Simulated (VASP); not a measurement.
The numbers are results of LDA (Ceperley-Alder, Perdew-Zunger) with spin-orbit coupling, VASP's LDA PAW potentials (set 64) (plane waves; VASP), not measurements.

Input for VASP

**INCAR**
```
# general
SYSTEM       =CdI2
PREC         =Accurate
ENCUT        =300
LREAL        =.False.
LASPH        =.True.

# electronic loop
EDIFF        =1E-6
NELM         =100
ALGO         =Normal
LMAXMIX      =4

# smearing
ISMEAR       =0
SIGMA        =0.01

# functional
GGA_COMPAT   =.False.

# spin
MAGMOM       =0.0 0.0 0.0 0.0 0.0 0.0 0.0 0.0 0.0 0.0 0.0 0.0 0.0 0.0 0.0 0.0 0.0 0.0 0.0 0.0 0.0 0.0 0.0 0.0 0.0 0.0 0.0 0.0 0.0 0.0 0.0 0.0 0.0 0.0 0.0 0.0
LSORBIT      =.True.
LNONCOLLINEAR=.True.

# ions
ISIF         =2

# output
LWAVE        =.False.
LCHARG       =.False.
LORBIT       =11
```

**POSCAR**
```
CdI2
1.0
  4.2219370000   0.0000000000   0.0000000000
 -2.1109680000   3.6563040000   0.0000000000
  0.0000000000   0.0000000000  28.6703850000
Cd I
4 8
direct
  0.0000000000   0.0000000000   0.0000000000
  0.6666670000   0.3333330000   0.7499500000
  0.3333330000   0.6666670000   0.2500500000
  0.0000000000   0.0000000000   0.5000000000
  0.0000000000   0.0000000000   0.3091700000
  0.0000000000   0.0000000000   0.6908300000
  0.6666670000   0.3333330000   0.4411000000
  0.3333330000   0.6666670000   0.5589000000
  0.3333330000   0.6666670000   0.8091300000
  0.6666670000   0.3333330000   0.1908700000
  0.6666670000   0.3333330000   0.9411000000
  0.3333330000   0.6666670000   0.0589000000
```

File KPOINTS:
```
Regular mesh
0
G
 5 5 1
```

POTCAR, in this order: Cd I (LDA.64 set). Program: vasp_ncl.

Output

**OSZICAR**
```
       N       E                     dE             d eps       ncg     rms          rms(c)
DAV:   1     0.552071037228E+03    0.55207E+03   -0.32832E+04  1256   0.923E+02
DAV:   2     0.114960578304E+02   -0.54057E+03   -0.52612E+03  1500   0.251E+02
DAV:   3    -0.300389210016E+02   -0.41535E+02   -0.41208E+02  1404   0.699E+01
DAV:   4    -0.310515768934E+02   -0.10127E+01   -0.10113E+01  1408   0.108E+01
DAV:   5    -0.310692728524E+02   -0.17696E-01   -0.17691E-01  1384   0.154E+00    0.174E+01
DAV:   6    -0.299163033458E+02    0.11530E+01   -0.22645E+00  1392   0.961E+00    0.132E+01
DAV:   7    -0.298044563533E+02    0.11185E+00   -0.78075E-01  1344   0.299E+00    0.722E+00
DAV:   8    -0.298040905466E+02    0.36581E-03   -0.90937E-02  1344   0.149E+00    0.210E+00
DAV:   9    -0.297856206409E+02    0.18470E-01   -0.34349E-02  1296   0.857E-01    0.891E-01
DAV:  10    -0.297843902861E+02    0.12304E-02   -0.73526E-03  1344   0.259E-01    0.437E-01
DAV:  11    -0.297841959711E+02    0.19432E-03   -0.18730E-03  1368   0.150E-01    0.707E-02
DAV:  12    -0.297841807472E+02    0.15224E-04   -0.12140E-04  1320   0.614E-02    0.341E-02
DAV:  13    -0.297841806129E+02    0.13428E-06   -0.83852E-06  1376   0.134E-02
   1 F= -.29784181E+02 E0= -.29784181E+02  d E =-.181398E-40  mag=    -0.0000     0.0000    -0.0000
```

### OUTCAR
```
------------------------ aborting loop because EDIFF is reached ----------------------------------------
  FORCE on cell =-STRESS in cart. coord.  units (eV):
  Direction    XX          YY          ZZ          XY          YZ          ZX
  --------------------------------------------------------------------------------------
  Total       -2.6081423     -2.6081413     -2.8500877     -0.0000004     -0.0000000      0.0000000
  in kB       -9.4417890     -9.4417854    -10.3176607     -0.0000013     -0.0000000      0.0000000
  external PRESSURE =      -9.7337450 kB  Pullay stress =       0.0000000 kB
  volume of cell :      442.58
      direct lattice vectors                 reciprocal lattice vectors
     4.221937000  0.000000000  0.000000000     0.236858106  0.136750085  0.000000000
    -2.110968000  3.656304000  0.000000000     0.000000000  0.273500234  0.000000000
     0.000000000  0.000000000 28.670385000     0.000000000  0.000000000  0.034879197
  FREE ENERGIE OF THE ION-ELECTRON SYSTEM (eV)
  ---------------------------------------------------
  free  energy   TOTEN  =       -29.7841806129 eV

  energy  without entropy=      -29.7841806129  energy(sigma->0) =      -29.78418061

 total charge

# of ion       s       p       d       tot
------------------------------------------
    1        0.410   0.261   9.536  10.207
    2        0.409   0.259   9.536  10.204
    3        0.409   0.259   9.536  10.204
    4        0.409   0.261   9.536  10.207
    5        1.520   2.760   0.015   4.295
    6        1.520   2.760   0.015   4.295
    7        1.520   2.761   0.015   4.296
    8        1.520   2.761   0.015   4.296
    9        1.520   2.760   0.015   4.295
   10        1.520   2.760   0.015   4.295
   11        1.520   2.761   0.015   4.296
   12        1.520   2.761   0.015   4.296
--------------------------------------------------
tot         13.795  23.125  38.267  75.186

 magnetization (x)

# of ion       s       p       d       tot
------------------------------------------
    1        0.000   0.000  -0.000  -0.000
    2       -0.000   0.000   0.000  -0.000
    3        0.000   0.000   0.000   0.000
    4        0.000   0.000   0.000   0.000
    5        0.000   0.000  -0.000   0.000
    6        0.000   0.000  -0.000   0.000
    7        0.000   0.000   0.000   0.000
    8       -0.000   0.000   0.000   0.000
    9        0.000   0.000   0.000   0.000
   10       -0.000  -0.000   0.000  -0.000
   11        0.000  -0.000   0.000  -0.000
   12        0.000   0.000   0.000   0.000
--------------------------------------------------
tot         -0.000   0.000  -0.000   0.000

 magnetization (y)

# of ion       s       p       d       tot
------------------------------------------
    1        0.000   0.000  -0.000  -0.000
    2        0.000   0.000   0.000   0.000
    3        0.000   0.000   0.000   0.000
    4       -0.000   0.000   0.000  -0.000
    5       -0.000   0.000   0.000   0.000
    6       -0.000   0.000  -0.000   0.000
    7       -0.000  -0.000   0.000  -0.000
    8       -0.000   0.000   0.000   0.000
    9        0.000   0.000   0.000   0.000
   10        0.000  -0.000   0.000  -0.000
   11        0.000  -0.000   0.000  -0.000
   12        0.000  -0.000   0.000  -0.000
--------------------------------------------------
tot         -0.000   0.000   0.000   0.000

 magnetization (z)

# of ion       s       p       d       tot
------------------------------------------
    1       -0.000   0.000   0.000  -0.000
    2        0.000   0.000   0.000   0.000
    3        0.000   0.000   0.000   0.000
    4       -0.000   0.000   0.000  -0.000
    5        0.000   0.000   0.000   0.000
    6        0.000   0.000   0.000   0.000
    7        0.000   0.000   0.000   0.000
    8        0.000   0.000   0.000   0.000
    9        0.000   0.000   0.000   0.000
   10        0.000   0.000   0.000   0.000
   11        0.000   0.000   0.000   0.000
   12        0.000   0.000   0.000   0.000
--------------------------------------------------
tot         -0.000   0.000   0.000  -0.000

 Ion:    1  E_soc:     -0.0579959

 Ion:    2  E_soc:     -0.0579262

 Ion:    3  E_soc:     -0.0579262

 Ion:    4  E_soc:     -0.0580180

 Ion:    5  E_soc:     -0.2908282

 Ion:    6  E_soc:     -0.2908282

 Ion:    7  E_soc:     -0.2906664

 Ion:    8  E_soc:     -0.2906664

...
```
(Selected blocks of OUTCAR.)

At this cut-off the stress carries a Pulay error, which pulls relaxed volumes low.

The structure comes from a computed database's CdI2 entry; how it stands against other phases isn't given here. The cell was not relaxed at this level. The run is one of a series of settings (GGA removed, GGA_COMPAT = .FALSE., LNONCOLLINEAR = .TRUE., LSORBIT = .TRUE., MAGMOM = 0.0 0.0 0.0 0.0 0.0 0.0 0.0 0.0 0.0 0.0 0.0 0.0 0.0 0.0 0.0 0.0 0.0 0.0 0.0 0.0 0.0 0.0 0.0 0.0 0.0 0.0 0.0 0.0 0.0 0.0 0.0 0.0 0.0 0.0 0.0 0.0, POTCAR Cd I (LDA.64 set), program vasp_ncl against the base run), some of them coarse on purpose.
